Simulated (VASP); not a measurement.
OSZICAR of a VASP run on BC62:

**OSZICAR**
```
...
RMM:   8    -0.555294764428E+03   -0.30316E-03   -0.30649E-03   650   0.129E-01    0.563E-02
RMM:   9    -0.555294800804E+03   -0.36376E-04   -0.62238E-04   674   0.592E-02    0.340E-02
RMM:  10    -0.555294805605E+03   -0.48018E-05   -0.17257E-04   611   0.306E-02    0.133E-02
RMM:  11    -0.555294810846E+03   -0.52410E-05   -0.38384E-05   462   0.155E-02
   2 F= -.55529481E+03 E0= -.55529481E+03  d E =0.367778E+01  mag=     1.0000
       N       E                     dE             d eps       ncg     rms          rms(c)
DAV:   1    -0.559999245412E+03   -0.47044E+01   -0.49772E+02   632   0.617E+01    0.741E+00
RMM:   2    -0.560725733517E+03   -0.72649E+00   -0.10292E+01   632   0.916E+00    0.287E+00
RMM:   3    -0.560779641937E+03   -0.53908E-01   -0.14090E+00   639   0.324E+00    0.263E+00
RMM:   4    -0.560764531483E+03    0.15110E-01   -0.23659E-01   638   0.127E+00    0.175E+00
RMM:   5    -0.560763426555E+03    0.11049E-02   -0.71128E-02   632   0.691E-01    0.709E-01
RMM:   6    -0.560765203002E+03   -0.17764E-02   -0.24901E-02   634   0.365E-01    0.181E-01
RMM:   7    -0.560765358740E+03   -0.15574E-03   -0.58689E-03   666   0.163E-01    0.106E-01
RMM:   8    -0.560765382118E+03   -0.23378E-04   -0.12892E-03   633   0.820E-02    0.461E-02
RMM:   9    -0.560765408032E+03   -0.25914E-04   -0.33869E-04   659   0.414E-02    0.256E-02
RMM:  10    -0.560765408859E+03   -0.82707E-06   -0.71458E-05   540   0.188E-02
   3 F= -.56076541E+03 E0= -.56076539E+03  d E =-.179282E+01  mag=     1.0000
       N       E                     dE             d eps       ncg     rms          rms(c)
DAV:   1    -0.560905548713E+03   -0.14014E+00   -0.89091E+01   688   0.250E+01    0.191E+00
RMM:   2    -0.561012922417E+03   -0.10737E+00   -0.13003E+00   632   0.321E+00    0.110E+00
RMM:   3    -0.561024976758E+03   -0.12054E-01   -0.20933E-01   642   0.116E+00    0.664E-01
RMM:   4    -0.561025510592E+03   -0.53383E-03   -0.47926E-02   636   0.523E-01    0.287E-01
RMM:   5    -0.561026416171E+03   -0.90558E-03   -0.10016E-02   679   0.217E-01    0.164E-01
RMM:   6    -0.561026417673E+03   -0.15019E-05   -0.14263E-03   639   0.915E-02    0.841E-02
RMM:   7    -0.561026447990E+03   -0.30317E-04   -0.54402E-04   635   0.530E-02    0.292E-02
RMM:   8    -0.561026454298E+03   -0.63083E-05   -0.11858E-04   635   0.267E-02    0.197E-02
RMM:   9    -0.561026454674E+03   -0.37585E-06   -0.33132E-05   429   0.129E-02
   4 F= -.56102645E+03 E0= -.56102534E+03  d E =-.261046E+00  mag=     1.0000
       N       E                     dE             d eps       ncg     rms          rms(c)
DAV:   1    -0.561070817290E+03   -0.44363E-01   -0.76885E+00   688   0.736E+00    0.564E-01
RMM:   2    -0.561079633042E+03   -0.88158E-02   -0.11115E-01   632   0.932E-01    0.330E-01
RMM:   3    -0.561080808503E+03   -0.11755E-02   -0.18873E-02   643   0.344E-01    0.223E-01
RMM:   4    -0.561080827738E+03   -0.19235E-04   -0.37576E-03   642   0.146E-01    0.130E-01
RMM:   5    -0.561080879152E+03   -0.51414E-04   -0.77799E-04   665   0.624E-02    0.675E-02
RMM:   6    -0.561080890400E+03   -0.11248E-04   -0.13689E-04   617   0.285E-02    0.257E-02
RMM:   7    -0.561080892974E+03   -0.25731E-05   -0.35768E-05   441   0.143E-02
   5 F= -.56108089E+03 E0= -.56108048E+03  d E =-.315484E+00  mag=     1.0000
       N       E                     dE             d eps       ncg     rms          rms(c)
DAV:   1    -0.561116774011E+03   -0.35884E-01   -0.35829E+01   656   0.161E+01    0.117E+00
RMM:   2    -0.561155674773E+03   -0.38901E-01   -0.52829E-01   632   0.206E+00    0.695E-01
RMM:   3    -0.561158028578E+03   -0.23538E-02   -0.83667E-02   639   0.772E-01    0.392E-01
RMM:   4    -0.561159733633E+03   -0.17051E-02   -0.22067E-02   638   0.348E-01    0.197E-01
RMM:   5    -0.561160161902E+03   -0.42827E-03   -0.37475E-03   672   0.137E-01    0.103E-01
RMM:   6    -0.561160183210E+03   -0.21308E-04   -0.75206E-04   641   0.613E-02    0.459E-02
RMM:   7    -0.561160209142E+03   -0.25932E-04   -0.17977E-04   653   0.319E-02    0.160E-02
RMM:   8    -0.561160206935E+03    0.22071E-05   -0.34136E-05   441   0.143E-02
   6 F= -.56116021E+03 E0= -.56115993E+03  d E =-.793140E-01  mag=     1.0000
       N       E                     dE             d eps       ncg     rms          rms(c)
DAV:   1    -0.561180170894E+03   -0.19962E-01   -0.38357E+00   672   0.528E+00    0.399E-01
RMM:   2    -0.561184277625E+03   -0.41067E-02   -0.56975E-02   632   0.673E-01    0.231E-01
RMM:   3    -0.561184592730E+03   -0.31511E-03   -0.90455E-03   639   0.252E-01    0.143E-01
RMM:   4    -0.561184715505E+03   -0.12277E-03   -0.22768E-03   642   0.110E-01    0.824E-02
RMM:   5    -0.561184760956E+03   -0.45451E-04   -0.38292E-04   668   0.444E-02    0.415E-02
RMM:   6    -0.561184766420E+03   -0.54642E-05   -0.70007E-05   546   0.200E-02
   7 F= -.56118477E+03 E0= -.56118444E+03  d E =-.103873E+00  mag=     1.0000
       N       E                     dE             d eps       ncg     rms          rms(c)
DAV:   1    -0.561200106220E+03   -0.15345E-01   -0.67057E+00   656   0.732E+00    0.522E-01
RMM:   2    -0.561206796876E+03   -0.66907E-02   -0.96120E-02   632   0.874E-01    0.310E-01
RMM:   3    -0.561207617873E+03   -0.82100E-03   -0.15831E-02   649   0.324E-01    0.194E-01
RMM:   4    -0.561207567348E+03    0.50525E-04   -0.36369E-03   634   0.146E-01    0.808E-02
RMM:   5    -0.561207631084E+03   -0.63736E-04   -0.86788E-04   664   0.649E-02    0.530E-02
RMM:   6    -0.561207633072E+03   -0.19883E-05   -0.13641E-04   633   0.284E-02    0.261E-02
RMM:   7    -0.561207638216E+03   -0.51442E-05   -0.64026E-05   520   0.169E-02
   8 F= -.56120764E+03 E0= -.56120728E+03  d E =-.228718E-01  mag=     1.0000
       N       E                     dE             d eps       ncg     rms          rms(c)
DAV:   1    -0.561209581893E+03   -0.19488E-02   -0.37126E-01   704   0.172E+00    0.124E-01
RMM:   2    -0.561209951319E+03   -0.36943E-03   -0.53179E-03   632   0.206E-01    0.722E-02
RMM:   3    -0.561209994540E+03   -0.43220E-04   -0.86378E-04   647   0.760E-02    0.452E-02
RMM:   4    -0.561209990163E+03    0.43765E-05   -0.18954E-04   632   0.335E-02    0.193E-02
RMM:   5    -0.561209993784E+03   -0.36215E-05   -0.47305E-05   467   0.151E-02
   9 F= -.56120999E+03 E0= -.56120965E+03  d E =-.252274E-01  mag=     1.0000
       N       E                     dE             d eps       ncg     rms          rms(c)
DAV:   1    -0.561212825330E+03   -0.28352E-02   -0.14822E+00   656   0.348E+00    0.287E-01
RMM:   2    -0.561214429327E+03   -0.16040E-02   -0.23866E-02   632   0.435E-01    0.149E-01
RMM:   3    -0.561214581950E+03   -0.15262E-03   -0.38219E-03   643   0.161E-01    0.930E-02
RMM:   4    -0.561214594997E+03   -0.13048E-04   -0.10317E-03   633   0.775E-02    0.443E-02
RMM:   5    -0.561214614648E+03   -0.19651E-04   -0.28242E-04   664   0.355E-02    0.274E-02
RMM:   6    -0.561214610838E+03    0.38103E-05   -0.43383E-05   461   0.157E-02
  10 F= -.56121461E+03 E0= -.56121418E+03  d E =-.461705E-02  mag=     1.0000
       N       E                     dE             d eps       ncg     rms          rms(c)
DAV:   1    -0.561215230996E+03   -0.61635E-03   -0.11189E-01   656   0.957E-01    0.754E-02
RMM:   2    -0.561215353650E+03   -0.12265E-03   -0.17393E-03   632   0.118E-01    0.401E-02
RMM:   3    -0.561215363381E+03   -0.97316E-05   -0.28291E-04   642   0.438E-02    0.226E-02
RMM:   4    -0.561215365085E+03   -0.17031E-05   -0.68002E-05   583   0.202E-02
  11 F= -.56121537E+03 E0= -.56121496E+03  d E =-.537130E-02  mag=     1.0000
       N       E                     dE             d eps       ncg     rms          rms(c)
DAV:   1    -0.561216259755E+03   -0.89637E-03   -0.23693E-01   656   0.140E+00    0.137E-01
RMM:   2    -0.561216469768E+03   -0.21001E-03   -0.41392E-03   632   0.178E-01    0.716E-02
RMM:   3    -0.561216492385E+03   -0.22617E-04   -0.62187E-04   642   0.660E-02    0.410E-02
RMM:   4    -0.561216492277E+03    0.10850E-06   -0.19989E-04   634   0.326E-02    0.283E-02
RMM:   5    -0.561216491726E+03    0.55078E-06   -0.52711E-05   493   0.161E-02
  12 F= -.56121649E+03 E0= -.56121609E+03  d E =-.112664E-02  mag=     1.0000
       N       E                     dE             d eps       ncg     rms          rms(c)
DAV:   1    -0.561216512728E+03   -0.20451E-04   -0.44767E-03   720   0.193E-01    0.178E-02
RMM:   2    -0.561216515113E+03   -0.23851E-05   -0.70767E-05   626   0.231E-02    0.105E-02
RMM:   3    -0.561216515096E+03    0.17022E-07   -0.97843E-06   358   0.852E-03    0.454E-03
RMM:   4    -0.561216514949E+03    0.14720E-06   -0.30169E-06   349   0.393E-03
  13 F= -.56121651E+03 E0= -.56121612E+03  d E =-.114986E-02  mag=     1.0000
       N       E                     dE             d eps       ncg     rms          rms(c)
DAV:   1    -0.561216836738E+03   -0.32164E-03   -0.73842E-02   656   0.776E-01    0.960E-02
RMM:   2    -0.561216892944E+03   -0.56206E-04   -0.14261E-03   632   0.100E-01    0.472E-02
RMM:   3    -0.561216902537E+03   -0.95932E-05   -0.20961E-04   638   0.382E-02    0.243E-02
RMM:   4    -0.561216904645E+03   -0.21075E-05   -0.66588E-05   559   0.186E-02
  14 F= -.56121690E+03 E0= -.56121648E+03  d E =-.389696E-03  mag=     1.0000
       N       E                     dE             d eps       ncg     rms          rms(c)
DAV:   1    -0.561216903866E+03   -0.13290E-05   -0.10610E-04   656   0.247E-02    0.656E-03
RMM:   2    -0.561216903704E+03    0.16267E-06   -0.52967E-06   357   0.642E-03    0.436E-03
RMM:   3    -0.561216903672E+03    0.31660E-07   -0.90704E-07   306   0.257E-03    0.217E-03
RMM:   4    -0.561216903656E+03    0.15989E-07   -0.19890E-07   147   0.159E-03
  15 F= -.56121690E+03 E0= -.56121648E+03  d E =-.388707E-03  mag=     1.0000
```

**Question.** Which electronic solver shows in the log?

**Answer.** It is blocked Davidson (DAV) at the opening of each ionic step and then RMM-DIIS (RMM), the pattern of ALGO = Fast. The INCAR had ALGO = Fast.

**Question.** How was spin treated?

**Answer.** Collinear spin (ISPIN = 2): the summary line carries one mag value, 1.00 μB in the cell.

**Question.** Can the final energy be trusted as converged?

**Answer.** The calculation finished and met its thresholds. It stopped with EDIFF = 1E-5, NELM = 100, NSW = 70 and EDIFFG = -0.03 after 15 ionic steps (PBE GGA, plane waves, VASP's PBE PAW potentials (set 64)).  The supercell is sampled at Γ alone, which is coarse: total energies, pressure and levels can be off, energies of defects by several tenths of an eV.

The cell is a supercell with a defect, built from C (diamond): B_C-vac_C. The total moment is imposed (NUPDOWN), so this need not be the lowest spin state.
